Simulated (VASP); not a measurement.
HfTeSe:

```xyz
6
Lattice="3.8500 0.0000 0.0000 -1.9250 3.3342 0.0000 0.0000 0.0000 12.4000" Properties=species:S:1:pos:R:3 pbc="T T T"
Hf    0.0000    0.0000    0.0000
Hf    0.0000    0.0000    6.2000
Te    1.9250    1.1114    4.4640
Te    0.0000    2.2228    7.9360
Se    0.0000    2.2228    1.4880
Se    1.9250    1.1114   10.9120
```

The cell was built by a generator and needn't be a form met in nature.

| Quantity | Value |
| --- | --- |
| Program | VASP 6.6.1 |
| Task | relaxation of cell and atoms |
| Functional | PBE |
| Potentials or basis | VASP PAW PBE potentials, release 64 (Hf_pv, Te, Se) |
| Cutoff | 520 eV |
| k mesh | 4 × 4 × 2 |
| Occupations | gaussian, width 0.15 eV |
| Spin | no spin polarisation |

At the start: pressure 4.1 GPa; volume 26.53 Å³/atom.

**Question.** How do energy, volume and symmetry change on relaxing?

**Answer.** Over 11 steps the energy falls by 37.4 meV/atom and the volume is 29.07 Å³/atom (+9.6 %); space group P-3m1 (No. 164, to 0.05 Å).

Step by step:
| step | energy change (eV) | largest force (eV/Å) | pressure (GPa) | volume (Å³) |
| --- | --- | --- | --- | --- |
| 1 | 0.0000 | 0.7765 | 4.12 | 159.17 |
| 2 | -0.0173 | 0.8261 | -3.83 | 175.35 |
| 3 | -0.1345 | 0.2938 | -0.35 | 167.29 |
| 4 | -0.1642 | 0.2503 | -0.13 | 167.18 |
| 5 | -0.1766 | 0.2981 | 0.21 | 166.99 |
| 6 | -0.1902 | 0.2147 | 0.44 | 167.94 |
| 7 | -0.2110 | 0.1329 | 1.05 | 170.78 |
| 8 | -0.2193 | 0.0813 | 0.84 | 172.50 |
| 9 | -0.2247 | 0.1514 | -0.65 | 177.74 |
| 10 | -0.2259 | 0.1228 | -0.51 | 176.40 |
| 11 | -0.2246 | 0.0755 | -0.13 | 174.45 |

Final structure:
```
Hf Te Se
1.0
     3.86146    0.00000    0.00000
    -1.93073    3.34412    0.00000
     0.00000    0.00000   13.50917
Hf Te Se
2 2 2
Cartesian
  0.0000 0.0000 0.0000
  0.0000 0.0000 6.7546
  1.9307 1.1147 4.9242
  0.0000 2.2294 8.5850
  0.0000 2.2294 1.5272
  1.9307 1.1147 11.9819
```

Caveat: the k mesh is coarse (spacing up to 0.47 Å⁻¹), so the values aren't converged; this functional lacks dispersion, which binds the layers, so the pressure and a relaxed spacing across them are unreliable.

Timing: the PBE cell relaxation behind this (6 atoms in its input) took 56 s of wall time on 2 MPI ranks of AMD EPYC 9R45 (Zen 5). Command: `mpirun -np 2 vasp_std > vasp.out`. The host was shared with other jobs, which can slow a run.
